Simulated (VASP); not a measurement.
# A VASP study of LaB2Rh2C (LDA): structure first, properties next, part 2 of 4

Wanted: the relaxed cell of LaB2Rh2C and its properties. The start is a computed cell from the Materials Project.

VASP 6.6.1; LDA; plane waves and PAW (La, B, Rh_pv, C).

Still holding for the runs below: This run has no spin polarisation. Its electron count is odd, so without a moment it is a metal by construction. The k-mesh is coarse for a metal.

So far. Step 2 (Full relaxation (LDA)): It ends with a largest force of 0.006 eV/Å and a pressure of -0.06 GPa. The relaxed cell has a = 3.826, c = 10.206 Å (conventional setting).

### 3. Second relaxation

The basis stayed that of the start cell while the cell moved. A rerun from the cell reached resets it; the error of the finite cutoff stays.

Input file INCAR:

```
SYSTEM = LaB2Rh2C
PREC = Accurate
ENCUT = 520
EDIFF = 1E-06
NELM = 100
ISMEAR = 0
SIGMA = 0.05
LREAL = .FALSE.
ALGO = Normal
GGA = CA
NBANDS = 31
LASPH = .TRUE.
LORBIT = 11
LWAVE = .FALSE.
LCHARG = .FALSE.
KPAR = 4
IBRION = 2
NSW = 60
ISIF = 3
EDIFFG = -0.01
```

Input file POSCAR:

```
LaB2Rh2C
1.0
    0.0000000000     -3.8261483808      0.0000000000
   -3.8261483808      0.0000000000      0.0000000000
    1.9130741904     -1.9130741904     -5.1029396396
La B Rh C
1 2 2 1
Direct
    0.0000000000      0.0000000000      0.0000000000
    0.3538589488      0.6461410512      0.2922821024
    0.6461410512      0.3538589488      0.7077178976
    0.2500000000      0.2500000000      0.5000000000
    0.7500000000      0.7500000000      0.5000000000
    0.5000000000      0.5000000000      0.0000000000
```

Input file KPOINTS:

```
Automatic mesh
0
Gamma
6 6 6
0 0 0
```

Potentials, in the order of the species: La, B, Rh_pv and C (LDA family, release 64).

Started as:

```bash
> mpirun -np 4 vasp_std
```

What it wrote:

```text
[... set-up lines as in an earlier step ...]
 entering main loop
       N       E                     dE             d eps       ncg     rms          rms(c)
DAV:   1     0.489272345473E+03    0.48927E+03   -0.25908E+04  2442   0.244E+03
DAV:   2     0.202732303375E+02   -0.46900E+03   -0.44172E+03  2107   0.500E+02
DAV:   3    -0.493529118730E+02   -0.69626E+02   -0.66401E+02  2728   0.163E+02
DAV:   4    -0.579486435531E+02   -0.85957E+01   -0.75563E+01  3221   0.447E+01
DAV:   5    -0.585081372254E+02   -0.55949E+00   -0.53391E+00  2778   0.106E+01    0.241E+01
DAV:   6    -0.561160610215E+02    0.23921E+01   -0.11229E+02  2624   0.617E+01    0.163E+01
DAV:   7    -0.515492128666E+02    0.45668E+01   -0.30649E+01  2842   0.418E+01    0.463E+00
DAV:   8    -0.516949616062E+02   -0.14575E+00   -0.34239E+00  2925   0.964E+00    0.288E+00
DAV:   9    -0.516440247552E+02    0.50937E-01   -0.37404E-01  2657   0.402E+00    0.500E-01
DAV:  10    -0.516444768042E+02   -0.45205E-03   -0.48054E-02  3065   0.141E+00    0.227E-01
DAV:  11    -0.516442098439E+02    0.26696E-03   -0.38380E-03  2984   0.418E-01    0.817E-02
DAV:  12    -0.516441242603E+02    0.85584E-04   -0.73916E-04  2772   0.127E-01    0.365E-02
DAV:  13    -0.516441260565E+02   -0.17963E-05   -0.11198E-04  2677   0.675E-02    0.176E-02
DAV:  14    -0.516441256079E+02    0.44858E-06   -0.19289E-05  3386   0.292E-02    0.561E-03
DAV:  15    -0.516441254233E+02    0.18463E-06   -0.16727E-06  1726   0.822E-03
   1 F= -.51644125E+02 E0= -.51642548E+02  d E =-.516441E+02
 curvature:   0.00 expect dE= 0.000E+00 dE for cont linesearch  0.000E+00
 trial: gam= 0.00000 g(F)=  0.467E-05 g(S)=  0.161E-04 ort = 0.000E+00 (trialstep = 0.100E+01)
 search vector abs. value=  0.208E-04
 reached required accuracy - stopping structural energy minimisation
```

Wall time 32 s (4 MPI ranks of AMD EPYC 7R43, shared host); peak memory 0.77 GiB; 2 min of CPU time.

OUTCAR, selected parts (step 3):

```text
  LATTYP: Found a body centered tetragonal cell.
 ALAT       =     3.8261483808
 C/A-ratio  =     2.6674028980

The static configuration has the point symmetry D_4h.

 Found     30 irreducible k-points:

   dimension x,y,z NGX =    28 NGY =   28 NGZ =   48
   dimension x,y,z NGXF=    56 NGYF=   56 NGZF=   96

   ENCUT  =  520.0 eV  38.22 Ry    6.18 a.u.   7.11  7.11 10.74*2*pi/ulx,y,z

   NELECT =      51.0000    total number of electrons

 E-fermi :   9.7176

 k-point     1 :       0.0000    0.0000    0.0000
  band No.  band energies     occupation
    ...
     23       9.1007      2.00000
     24       9.7096      1.17819
     25       9.7154      1.04891
     26       9.7154      1.04891
     27       9.7342      0.63820
     28      11.1141      0.00000
     29      12.5350      0.00000
     30      12.9674      0.00000
     31      12.9862      0.00000

 k-point     2 :       0.1667    0.0000    0.0000
  band No.  band energies     occupation
    ...
     22       8.7326      2.00000
     23       8.8123      2.00000
     24       9.3612      2.00000
     25       9.4322      2.00000
     26       9.5079      2.00000
     27      10.6672      0.00000
     28      11.4634      0.00000
     29      12.2630      0.00000
     30      12.9931      0.00000
     31      13.0039      0.00000

  Total       -0.0018969     -0.0018969     -0.0447064      0.0000000      0.0000000      0.0000000
  in kB       -0.0406819     -0.0406819     -0.9588191      0.0000000      0.0000000      0.0000000
  external PRESSURE =      -0.3467276 kB  Pullay stress =       0.0000000 kB

  energy-cutoff  :      520.00
  volume of cell :       74.70
      direct lattice vectors                 reciprocal lattice vectors
     0.000000000 -3.826148381  0.000000000     0.000000000 -0.261359440  0.097982738
    -3.826148381  0.000000000  0.000000000    -0.261359440  0.000000000 -0.097982738
     1.913074190 -1.913074190 -5.102939640     0.000000000  0.000000000 -0.195965477

 POSITION                                       TOTAL-FORCE (eV/Angst)
 -----------------------------------------------------------------------------------
      0.00000      0.00000      0.00000         0.000000     -0.000000      0.000000
     -1.91307     -1.91307     -1.49150         0.000000     -0.000000     -0.006960
     -0.00000     -3.82615     -3.61144        -0.000000      0.000000      0.006960
      0.00000     -1.91307     -2.55147         0.000000      0.000000      0.000000
     -1.91307     -3.82615     -2.55147        -0.000000     -0.000000      0.000000
     -1.91307     -1.91307      0.00000         0.000000     -0.000000      0.000000
 -----------------------------------------------------------------------------------
    total drift:                               -0.000000     -0.000000     -0.000000

  FREE ENERGIE OF THE ION-ELECTRON SYSTEM (eV)
  ---------------------------------------------------
  free  energy   TOTEN  =       -51.6441254233 eV

  energy  without entropy=      -51.6409701777  energy(sigma->0) =      -51.64254780

 total charge
# of ion       s       p       d       f       tot
--------------------------------------------------
    1        2.038   5.666   0.757   0.197   8.658
    2        0.695   1.228   0.000   0.000   1.923
    3        0.695   1.228   0.000   0.000   1.923
    4        0.447   6.313   7.296   0.000  14.056
    5        0.447   6.313   7.296   0.000  14.056
    6        0.881   1.642   0.000   0.000   2.524
--------------------------------------------------
tot          5.204  22.390  15.348   0.197  43.140

[... 3 parts as in an earlier step ...]

[... 7 further parts left out ...]
```

CONTCAR:

```
LaB2Rh2C
   1.00000000000000
     0.0000000000000000   -3.8261483807999999    0.0000000000000000
    -3.8261483807999999    0.0000000000000000    0.0000000000000000
     1.9130741903999999   -1.9130741903999999   -5.1029396395999997
  La              B               Rh              C
     1     2     2     1
Direct
     0.0000000000000000    0.0000000000000000    0.0000000000000000
     0.3538589488000028    0.6461410511999972    0.2922821024000015
     0.6461410511999972    0.3538589488000028    0.7077178975999985
     0.2500000000000000    0.2500000000000000    0.5000000000000000
     0.7500000000000000    0.7500000000000000    0.5000000000000000
     0.5000000000000000    0.5000000000000000    0.0000000000000000
```

Little changed from the start: no atom moved by 0.005 Å and no cell edge by 0.1 %.

Numbers from this step:

```yaml
free_energy_toten: -51.6441 eV
energy_at_zero_smearing: -51.6425 eV
fermi_energy: 9.718 eV
pressure: -0.03467 GPa
scf_cycles_over_all_ionic_steps: 15
```

It ends with a largest force of 0.007 eV/Å and a pressure of -0.03 GPa. The volume moved by under 0.01 %: the run met its threshold at the first step.

### 4. Single point with fields (LDA)

The relaxed cell gets a fresh self-consistent run, on a basis set for its own volume, to fix the density and to check the remaining stress.

Changes to INCAR since step 3:

```diff
@@ -14,7 +14,5 @@
 LWAVE = .FALSE.
-LCHARG = .FALSE.
-KPAR = 4
-IBRION = 2
-NSW = 60
-ISIF = 3
-EDIFFG = -0.01
+LCHARG = .TRUE.
+ISIF = 2
+LELF = .TRUE.
+LVHAR = .TRUE.
```

POSCAR is that of step 3.

KPOINTS is that of step 3.

Started as:

```bash
> mpirun -np 4 vasp_std
```

What it wrote:

```text
[banner, memory and clock lines left out]
running    4 mpi-ranks, on    1 nodes
 distrk:  each k-point on    4 cores,    1 groups
 distr:  one band on    1 cores,    4 groups

 POSCAR found type information on POSCAR LaB RhC
 POSCAR found :  4 types and       6 ions
 LDA part: xc-table for (Slater(with rela. corr.)+CA(PZ))
 , standard interpolation
|                                                                             |
|           W    W    AA    RRRRR   N    N  II  N    N   GGGG   !!!           |
|           W    W   A  A   R    R  NN   N  II  NN   N  G    G  !!!           |
|           W    W  A    A  R    R  N N  N  II  N N  N  G       !!!           |
|           W WW W  AAAAAA  RRRRR   N  N N  II  N  N N  G  GGG   !            |
|           WW  WW  A    A  R   R   N   NN  II  N   NN  G    G                |
|           W    W  A    A  R    R  N    N  II  N    N   GGGG   !!!           |
|                                                                             |
|     The number of bands has been changed from the values supplied in        |
|     The orbitals not found in the WAVECAR file will be initialized with     |
|     random numbers, which is usually adequate. For correlated               |
|     calculations, however, you should redo the groundstate calculation.     |
|     I found NBANDS = 31. Now, NBANDS = 32.                                  |
|                                                                             |

 POSCAR, INCAR and KPOINTS ok, starting setup
 FFT: planning ... GRIDC
 FFT: planning ... GRID_SOFT
 FFT: planning ... GRID
 WAVECAR not read
 entering main loop
       N       E                     dE             d eps       ncg     rms          rms(c)
DAV:   1     0.476044599020E+03    0.47604E+03   -0.25868E+04  2528   0.238E+03
DAV:   2     0.131071840177E+02   -0.46294E+03   -0.43071E+03  2160   0.483E+02
DAV:   3    -0.530106243541E+02   -0.66118E+02   -0.62670E+02  2904   0.150E+02
DAV:   4    -0.583009498539E+02   -0.52903E+01   -0.49564E+01  3272   0.422E+01
DAV:   5    -0.585277349923E+02   -0.22679E+00   -0.22147E+00  2944   0.742E+00    0.241E+01
DAV:   6    -0.561092892478E+02    0.24184E+01   -0.10759E+02  2664   0.596E+01    0.164E+01
DAV:   7    -0.515456419019E+02    0.45636E+01   -0.30539E+01  2864   0.406E+01    0.462E+00
DAV:   8    -0.516941162588E+02   -0.14847E+00   -0.33668E+00  2976   0.913E+00    0.289E+00
DAV:   9    -0.516446076882E+02    0.49509E-01   -0.38265E-01  2752   0.406E+00    0.500E-01
DAV:  10    -0.516443752956E+02    0.23239E-03   -0.44641E-02  3096   0.133E+00    0.226E-01
DAV:  11    -0.516441885498E+02    0.18675E-03   -0.39154E-03  3112   0.396E-01    0.761E-02
DAV:  12    -0.516441266408E+02    0.61909E-04   -0.53222E-04  2832   0.104E-01    0.384E-02
DAV:  13    -0.516441259778E+02    0.66291E-06   -0.10154E-04  2928   0.649E-02    0.160E-02
DAV:  14    -0.516441255852E+02    0.39266E-06   -0.15805E-05  3448   0.247E-02    0.525E-03
DAV:  15    -0.516441254093E+02    0.17592E-06   -0.16567E-06  1864   0.782E-03
   1 F= -.51644125E+02 E0= -.51642548E+02  d E =-.315504E-02
```

Wall time 29 s (4 MPI ranks); peak memory 0.54 GiB.

OUTCAR, selected parts (step 4):

```text
The static configuration has the point symmetry D_4h.

 Found     30 irreducible k-points:

   k-points           NKPTS =     30   k-points in BZ     NKDIM =     30   number of bands    NBANDS=     32

   NELECT =      51.0000    total number of electrons

 E-fermi :   9.7176

 k-point     1 :       0.0000    0.0000    0.0000
  band No.  band energies     occupation
    ...
     23       9.1007      2.00000
     24       9.7096      1.17830
     25       9.7154      1.04880
     26       9.7154      1.04880
     27       9.7342      0.63827
     28      11.1141      0.00000
     29      12.5350      0.00000
     30      12.9668      0.00000
     31      12.9862      0.00000
     32      13.0287      0.00000

 k-point     2 :       0.1667    0.0000    0.0000
  band No.  band energies     occupation
    ...
     22       8.7326      2.00000
     23       8.8123      2.00000
     24       9.3612      2.00000
     25       9.4322      2.00000
     26       9.5079      2.00000
     27      10.6672      0.00000
     28      11.4634      0.00000
     29      12.2630      0.00000
     30      12.9930      0.00000
     31      13.0029      0.00000
    ...

  Total       -0.0021641     -0.0021641     -0.0454295      0.0000000     -0.0000000      0.0000000
  in kB       -0.0464134     -0.0464134     -0.9743257      0.0000000     -0.0000000      0.0000000
  external PRESSURE =      -0.3557175 kB  Pullay stress =       0.0000000 kB

 POSITION                                       TOTAL-FORCE (eV/Angst)
 -----------------------------------------------------------------------------------
      0.00000      0.00000      0.00000        -0.000000      0.000000      0.000000
     -1.91307     -1.91307     -1.49150        -0.000000      0.000000     -0.006935
     -0.00000     -3.82615     -3.61144        -0.000000      0.000000      0.006935
      0.00000     -1.91307     -2.55147        -0.000000      0.000000      0.000000
     -1.91307     -3.82615     -2.55147         0.000000     -0.000000      0.000000
     -1.91307     -1.91307      0.00000        -0.000000      0.000000      0.000000
 -----------------------------------------------------------------------------------
    total drift:                               -0.000000     -0.000000     -0.000000

  FREE ENERGIE OF THE ION-ELECTRON SYSTEM (eV)
  ---------------------------------------------------
  free  energy   TOTEN  =       -51.6441254093 eV

  energy  without entropy=      -51.6409703676  energy(sigma->0) =      -51.64254789

[... 8 parts as in an earlier step ...]

[... 5 further parts left out ...]
```

Numbers from this step:

- SCF cycles: 15
- bands: 32
- pressure: -0.03557 GPa

Valence electrons inside each PAW sphere by angular momentum. Sphere charges, by row:

```tsv
atom	s (e)	p (e)	d (e)	f (e)	tot (e)
La1	2.038	5.666	0.757	0.197	8.658
B2	0.695	1.228	0	0	1.923
B3	0.695	1.228	0	0	1.923
Rh4	0.447	6.313	7.296	0	14.06
Rh5	0.447	6.313	7.296	0	14.06
C6	0.881	1.642	0	0	2.524
```

Electrostatic potential energy in the ac plane of the conventional cell at fractional y = 0.000, with atoms of La and B and Rh and C within 0.2 Å of it. With pseudopotentials it is smooth inside the atoms' cores, unlike the true potential.

Ten even steps from '_' (-75 eV) to '@' (2 eV), each cell a mean:
```
____..**%%@@@@@@@@@@##==____
::--**%%@@@@@@@@@@@@%%##++--
%%%%%%@@@@@@@@@@@@@@@@@@%%%%
@@@@@@@@@@%%%%##%%@@@@@@@@@@
@@@@@@@@##++------++%%@@@@@@
@@@@@@%%++::____..--**@@@@@@
%%%%@@%%++--......==##@@@@%%
****##@@%%**++==++##%%%%****
@@****@@@@@@@@@@@@@@@@%%**##
****%%@@@@@@@@@@@@@@@@@@##**
++##%%@@@@@@@@@@@@@@@@@@%%**
**==##@@@@@@@@@@@@@@@@%%++==
====##@@@@@@@@@@@@@@@@@@**==
**##@@@@@@@@@@@@@@@@@@@@%%##
****##@@@@@@@@@@@@@@@@%%****
@@****@@@@%%%%##%%@@@@%%**##
****%%@@##++------++%%@@##**
@@@@@@%%++::____..--**@@@@@@
@@@@@@%%++--......==##@@@@@@
@@@@@@@@%%**++==++##@@@@@@@@
@@@@@@@@@@@@@@@@@@@@@@@@@@@@
**##%%@@@@@@@@@@@@@@@@%%##**
__..==##%%@@@@@@@@@@%%**--..
____..++%%@@@@@@@@@@##--____
```
Columns run along a (3.8 Å; values clipped at the 3rd and 97th percentile), rows up along c (10.2 Å), edges of the conventional cell, whose origin can differ from the input's. Atoms in or near the plane, at fractional coordinates: La at (0.00, 0.00), B at (0.00, 0.35), B at (0.00, 0.65), Rh at (0.50, 0.25), Rh at (0.50, 0.75), C at (0.00, 0.50).

Valence density in the ac plane of the conventional cell at fractional y = 0.000, with atoms of La and B and Rh and C within 0.2 Å of it. It is the smooth field of the valence electrons, not physical close to the nuclei.

Ten steps, logarithmic in the rise over the least value, from '_' (0.1 e/Å³) to '@' (9.1 e/Å³), each cell a mean:
```
++****++--..______..==++**++
**++++--::________..::==++**
----::................::----
........::--==++==--::......
......--++##%%%%%%**==::....
::::::==**%%@@@@@@%%++--::::
------==**%%@@@@@@##++------
======--==**####**++========
--====--::--------::----====
++++==::............::--==++
**++==--..________..::--++**
****++--::________..::==++**
****++--::________..::==++**
**++==--..________..::--==++
======--::..........::--====
--====----====++==------==--
========++##%%%%%%**========
------==**%%@@@@@@%%++------
....::--**%%@@@@@@##++--::..
__....::==**####**++--::....
........::::------::........
====--::..............--====
****++==::..______..--++****
--++**++--..______::==****==
```
Columns run along a (3.8 Å), rows up along c (10.2 Å), edges of the conventional cell, whose origin can differ from the input's. Atoms in or near the plane, at fractional coordinates: La at (0.00, 0.00), B at (0.00, 0.35), B at (0.00, 0.65), Rh at (0.50, 0.25), Rh at (0.50, 0.75), C at (0.00, 0.50).

ELF in the ac plane of the conventional cell at fractional y = 0.000, with atoms of La and B and Rh and C within 0.2 Å of it. It is the smooth field of the valence electrons, not physical close to the nuclei.

Ten even steps from '0' (0.04) to '9' (0.86), each cell a mean:
```
68994100027997
99852000003799
54311122211235
11112333322111
11223443442221
43224300143234
66534421243466
35654444434663
02553233334541
77753211124677
99874100125799
14775200036863
56874100026886
99863110124799
45553222223554
02553333334641
56654443444565
55434300143345
32223421243223
11123444432111
11112233321111
87521111111467
99973000015899
47995100027996
```
Columns run along a (3.8 Å), rows up along c (10.2 Å), edges of the conventional cell, whose origin can differ from the input's. Atoms in or near the plane, at fractional coordinates: La at (0.00, 0.00), B at (0.00, 0.35), B at (0.00, 0.65), Rh at (0.50, 0.25), Rh at (0.50, 0.75), C at (0.00, 0.50).

In this run the pressure is -0.04 GPa, small enough to go on.

(Continued in part 3 of 4.)

[Lines on the potential files, build, host, timing and source positions are cut from VASP's logs without a mark.]

[Logs are printed without paths, hosts, clocks, repeated set-up lines and the standing remarks that a program may print on its own settings, such as how far it seeks lower states.]

[Hosts, paths, dates, database ids (printed as entryN), source tags and the programs' standing remarks are cut or masked in the printed files.]

[A measured line is paired with the nearest computed mode of its activity, which favours agreement.]

[In band tables of VASP the shares of atoms and orbitals are scaled to a sum of 1 inside the atoms' spheres.]
